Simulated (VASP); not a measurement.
Input:

```yaml
crystal:
  lattice:
    - [0.00000, 2.88063, 2.88063]
    - [2.88063, 0.00000, 2.88063]
    - [2.88063, 2.88063, 0.00000]
  atoms:
    - { symbol: Ag, position: [0.00000, 0.00000, 0.00000] }
    - { symbol: Br, position: [0.50000, 0.50000, 0.50000] }
```

The numbers are results of SCAN meta-GGA, VASP's PBE PAW potentials (set 64) (plane waves; VASP 6.6.1), not measurements. Settings: 520 eV cut-off, 9×9×9 Γ-centred mesh, tetrahedra with Blöchl corrections, potentials Ag Br.

**Question.** Give the energies of bands 2 to 11 at the high-symmetry points, in eV from the valence-band maximum.

**Answer.** 
```json
[
 {"band": "2", "Γ": "-2.74", "X": "-4.29", "U": "-4.20", "L": "-5.25", "W": "-4.22"},
 {"band": "3", "Γ": "-2.74", "X": "-2.99", "U": "-4.14", "L": "-4.19", "W": "-3.95"},
 {"band": "4", "Γ": "-2.73", "X": "-2.88", "U": "-3.81", "L": "-4.19", "W": "-3.95"},
 {"band": "5", "Γ": "-2.73", "X": "-2.88", "U": "-2.59", "L": "-2.44", "W": "-2.34"},
 {"band": "6", "Γ": "-2.73", "X": "-2.58", "U": "-2.38", "L": "-2.44", "W": "-2.32"},
 {"band": "7", "Γ": "-1.99", "X": "-2.34", "U": "-2.18", "L": "-2.10", "W": "-2.25"},
 {"band": "8", "Γ": "-1.99", "X": "-2.34", "U": "-1.96", "L": "0.00", "W": "-2.25"},
 {"band": "9", "Γ": "-1.99", "X": "-2.23", "U": "-1.18", "L": "0.00", "W": "-1.45"},
 {"band": "10", "Γ": "1.16", "X": "2.06", "U": "3.41", "L": "4.24", "W": "4.17"},
 {"band": "11", "Γ": "10.47", "X": "7.47", "U": "7.29", "L": "7.04", "W": "7.77"}
]
```

The gap is indirect, 1.15 eV, from the valence maximum at L to the conduction minimum at Γ.

The compound is AgBr in the rock salt structure. It was relaxed first.
